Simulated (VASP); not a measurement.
All values below come from PBEsol GGA, VASP's PBE PAW potentials (set 64) (plane waves; VASP).

VASP input:

**INCAR**
```
SYSTEM = Gd
PREC = Accurate
ENCUT = 400
EDIFF = 1E-6
NELM = 100
ALGO = Normal
LREAL = .FALSE.
LASPH = .TRUE.
ISMEAR = 1
SIGMA = 0.1
GGA = PS
LMAXMIX = 6
LWAVE = .FALSE.
LCHARG = .FALSE.
IBRION = 2
ISIF = 3
NSW = 60
EDIFFG = -0.01
```

**KPOINTS**
```
kpoints
0
Gamma
10 10 6
0 0 0
```

File POSCAR:
```
Gd
1.0
  3.6360000000   0.0000000000   0.0000000000
 -1.8180000000   3.1488680000   0.0000000000
  0.0000000000   0.0000000000   5.7826000000
Gd
2
Direct
  0.3333330000   0.6666670000   0.2500000000
  0.6666670000   0.3333330000   0.7500000000
```

POTCAR, in this order: Gd_3 (PBE.64 set). Program: vasp_std.

What VASP printed:

**OSZICAR**
```
       N       E                     dE             d eps       ncg     rms          rms(c)
DAV:   1     0.319747113396E+02    0.31975E+02   -0.77634E+03  1456   0.100E+03
DAV:   2    -0.856980241612E+01   -0.40545E+02   -0.39679E+02  1686   0.205E+02
DAV:   3    -0.997990872782E+01   -0.14101E+01   -0.12878E+01  1970   0.245E+01
DAV:   4    -0.100071454258E+02   -0.27237E-01   -0.27062E-01  1719   0.346E+00
DAV:   5    -0.100079272402E+02   -0.78181E-03   -0.78157E-03  2177   0.449E-01    0.226E+01
DAV:   6    -0.999977645967E+01    0.81508E-02   -0.25105E-02  1571   0.121E+00    0.135E+01
DAV:   7    -0.100042248000E+02   -0.44483E-02   -0.43941E-02  1536   0.159E+00    0.211E-01
DAV:   8    -0.100037529230E+02    0.47188E-03   -0.26003E-03  1651   0.380E-01    0.500E-02
DAV:   9    -0.100037524553E+02    0.46770E-06   -0.23211E-04  2056   0.110E-01    0.345E-02
DAV:  10    -0.100037488788E+02    0.35764E-05   -0.24799E-05  1728   0.352E-02    0.345E-02
DAV:  11    -0.100037494059E+02   -0.52711E-06   -0.37274E-06  1611   0.140E-02
   1 F= -.10003749E+02 E0= -.10004395E+02  d E =-.100037E+02
       N       E                     dE             d eps       ncg     rms          rms(c)
DAV:   1    -0.104146248209E+02   -0.41088E+00   -0.77909E+00  1456   0.220E+01    0.316E+00
DAV:   2    -0.101472552883E+02    0.26737E+00   -0.51725E-01  1481   0.584E+00    0.154E+00
DAV:   3    -0.100376823804E+02    0.10957E+00   -0.31093E-01  1456   0.429E+00    0.603E-01
DAV:   4    -0.100383574850E+02   -0.67510E-03   -0.13094E-02  1736   0.914E-01    0.485E-01
DAV:   5    -0.100383353544E+02    0.22131E-04   -0.19719E-03  1717   0.262E-01    0.518E-02
DAV:   6    -0.100383571018E+02   -0.21747E-04   -0.13902E-04  1962   0.676E-02    0.376E-02
DAV:   7    -0.100383543715E+02    0.27304E-05   -0.81479E-06  1880   0.215E-02    0.501E-03
DAV:   8    -0.100383543893E+02   -0.17833E-07   -0.37943E-07   783   0.566E-03
   2 F= -.10038354E+02 E0= -.10038724E+02  d E =-.346050E-01
       N       E                     dE             d eps       ncg     rms          rms(c)
DAV:   1    -0.100440084768E+02   -0.56541E-02   -0.10513E-01  1456   0.258E+00    0.371E-01
DAV:   2    -0.100404683287E+02    0.35401E-02   -0.70478E-03  1481   0.676E-01    0.179E-01
DAV:   3    -0.100390001936E+02    0.14681E-02   -0.36498E-03  1461   0.460E-01    0.632E-02
DAV:   4    -0.100389912208E+02    0.89728E-05   -0.20889E-04  1746   0.116E-01    0.491E-02
DAV:   5    -0.100389868279E+02    0.43929E-05   -0.27816E-05  1846   0.307E-02    0.807E-03
DAV:   6    -0.100389864401E+02    0.38784E-06   -0.23279E-06  1344   0.103E-02
   3 F= -.10038986E+02 E0= -.10039407E+02  d E =-.352370E-01
```

File OUTCAR:
```
------------------------ aborting loop because EDIFF is reached ----------------------------------------
  FORCE on cell =-STRESS in cart. coord.  units (eV):
  Direction    XX          YY          ZZ          XY          YZ          ZX
  --------------------------------------------------------------------------------------
  Total        0.0146445      0.0146445     -0.0127781     -0.0000000     -0.0000000     -0.0000000
  in kB        0.3787079      0.3787078     -0.3304431     -0.0000000     -0.0000000     -0.0000000
  external PRESSURE =       0.1423242 kB  Pullay stress =       0.0000000 kB
  volume of cell :       61.96
      direct lattice vectors                 reciprocal lattice vectors
     3.566243069  0.000000000  0.000000000     0.280407134  0.161893153  0.000000000
    -1.783121535  3.088456747 -0.000000000    -0.000000000  0.323786306  0.000000000
     0.000000000  0.000000000  5.625078512    -0.000000000  0.000000000  0.177775296
 POSITION                                       TOTAL-FORCE (eV/Angst)
 -----------------------------------------------------------------------------------
     -0.00000      2.05897      1.40627         0.000000     -0.000000      0.000000
      1.78312      1.02948      4.21881        -0.000000      0.000000      0.000000
 -----------------------------------------------------------------------------------
    total drift:                               -0.000095      0.000055     -0.000010
  FREE ENERGIE OF THE ION-ELECTRON SYSTEM (eV)
  ---------------------------------------------------
  free  energy   TOTEN  =       -10.0389864401 eV

  energy  without entropy=      -10.0402487084  energy(sigma->0) =      -10.03940720

 reached required accuracy - stopping structural energy minimisation
```
(Selected blocks of OUTCAR.)

**CONTCAR**
```
Gd
   1.00000000000000
     3.5662430693910081    0.0000000000000000    0.0000000000000000
    -1.7831215346955041    3.0884567471921254   -0.0000000000000000
     0.0000000000000000    0.0000000000000000    5.6250785117323412
  Gd
     2
Direct
     0.3333330000000032    0.6666669999999968    0.2500000000000000
     0.6666669999999968    0.3333330000000032    0.7500000000000000
```

OUTCAR:
```
 val. band max:        3.4342474867   @ k =   0.4000   0.2000   0.0000

 cond. band min:       3.4804166426   @ k =   0.3000   0.0000   0.5000


 Fermi energy:         3.4394163419

 k-point     1 :       0.0000    0.0000    0.0000
  band No.  band energies     occupation
      1     -18.8190      2.00000
      2     -18.0359      2.00000
      3     -18.0359      2.00000
      4     -17.8931      2.00000
      5     -17.8931      2.00000
      6     -17.8362      2.00000
      7      -1.4192      2.00000
      8       1.2052      2.00000
      9       5.1188     -0.00000
     10       5.1188     -0.00000
     11       5.1651     -0.00000
     12       5.4336     -0.00000
     13       5.8504      0.00000

 k-point     2 :       0.1000    0.0000    0.0000
  band No.  band energies     occupation
      1     -18.7901      2.00000
      2     -18.0984      2.00000
      3     -18.0566      2.00000
      4     -17.9592      2.00000
      5     -17.9010      2.00000
      6     -17.8497      2.00000
      7      -1.1611      2.00000
      8       1.4506      2.00000
      9       4.5785     -0.00000
     10       4.7559     -0.00000
     11       5.3649     -0.00000
     12       5.5666      0.00000
     13       5.8477      0.00000

 k-point     3 :       0.2000    0.0000    0.0000
  band No.  band energies     occupation
      1     -18.7088      2.00000
      2     -18.2617      2.00000
      3     -18.1242      2.00000
      4     -18.1085      2.00000
      5     -17.9237      2.00000
      6     -17.8904      2.00000
      7      -0.4563      2.00000
      8       2.0265      2.00000
      9       3.8790     -0.00000
     10       3.9076     -0.00000
     11       5.0507     -0.00000
     12       5.6805      0.00000
     13       5.6955      0.00000

 k-point     4 :       0.3000    0.0000    0.0000
  band No.  band energies     occupation
      1     -18.5916      2.00000
      2     -18.4620      2.00000
      3     -18.3142      2.00000
...
```

The 4f electrons are frozen in the core of the lanthanide potential, so 4f levels and their magnetism are missing. The run isn't spin-polarised, though Gd is a ferromagnet at low temperature. It is a metal: the printed band maximum and minimum are only the mesh levels on either side of the Fermi energy, not the edges of a gap. Energy and stress use the plane-wave basis of the starting cell.

The structure comes from a measured Gd entry (P6_3/mmc) of the Crystallography Open Database, whose conditions weren't checked. This run relaxes it. Symmetry was kept, so distortions that lower it aren't found.
